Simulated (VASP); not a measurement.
Calculation: PBE GGA, VASP's PBE PAW potentials (set 64) (plane waves; VASP).

VASP input:

INCAR:
```
! general
SYSTEM  =  Si(111) slab
PREC    =  Normal
ENCUT   =  400   ! plane-wave cut-off (eV)
LREAL   =  .False.   ! projection in real space or not
LASPH   =  .True.

! electronic loop
EDIFF   =  1E-6
NELM    =  100
NELMIN  =  4
ALGO    =  Normal   ! blocked Davidson

! smearing
ISMEAR  =  1
SIGMA   =  0.1   ! width (eV)

! functional
GGA     =  PE   ! PBE

! output
LWAVE   =  .False.
LCHARG  =  .False.
LORBIT  =  11
LVHAR   =  .True.

! other
LDIPOL  =  .True.
IDIPOL  =  3
DIPOL   =  0.5 0.5 0.5
```

File KPOINTS:
```
K-points
0
gamma
 8 8 1
```

### POSCAR
```
Si(111) slab
1
    3.8668412087     0.0000000000     0.0000000000
   -1.9334201009     3.3487829607     0.0000000000
    0.0000000000     0.0000000000    30.8899935752
Si
10
Direct
  0.0000000000   0.0000000000   0.3081151379
  0.3333330000   0.6666670000   0.2876445306
  0.6666670000   0.3333330000   0.4104076132
  0.0000000000   0.0000000000   0.3854113488
  0.3333330000   0.6666670000   0.5127030713
  0.6666670000   0.3333330000   0.4872969287
  0.0000000000   0.0000000000   0.6145886512
  0.3333330000   0.6666670000   0.5895923868
  0.6666670000   0.3333330000   0.7123554694
  1.0000000000   0.0000000000   0.6918848621
```

POTCAR, in this order: Si (PBE.64 set). Program: vasp_std. Read from the step before: WAVECAR.

What does the run give for the energy per atom (σ→0), band gap (on the k-mesh)?

The energy per atom (σ→0) is -5.169 eV/atom and the band gap (on the k-mesh) comes out as none (metal, semimetal or under 0.01 eV).

**OSZICAR**
```
       N       E                     dE             d eps       ncg     rms          rms(c)
DAV:   1    -0.516928313002E+02   -0.51693E+02   -0.95424E-05   740   0.571E-02    0.972E-03
DAV:   2    -0.516928163868E+02    0.14913E-04   -0.14016E-04   654   0.680E-02    0.495E-03
DAV:   3    -0.516928151517E+02    0.12352E-05   -0.98476E-06   602   0.201E-02    0.157E-03
DAV:   4    -0.516928153640E+02   -0.21236E-06   -0.21750E-06   508   0.746E-03
   1 F= -.51692815E+02 E0= -.51691158E+02  d E =-.497139E-02
```

The cell is a thin slab with vacuum, built from Si (diamond): (111) face, unreconstructed (1×1) and run without spin polarisation. Each surface atom keeps a half-filled dangling bond, and these surface states close the gap; the real surface reconstructs, and magnetic order was not tried.
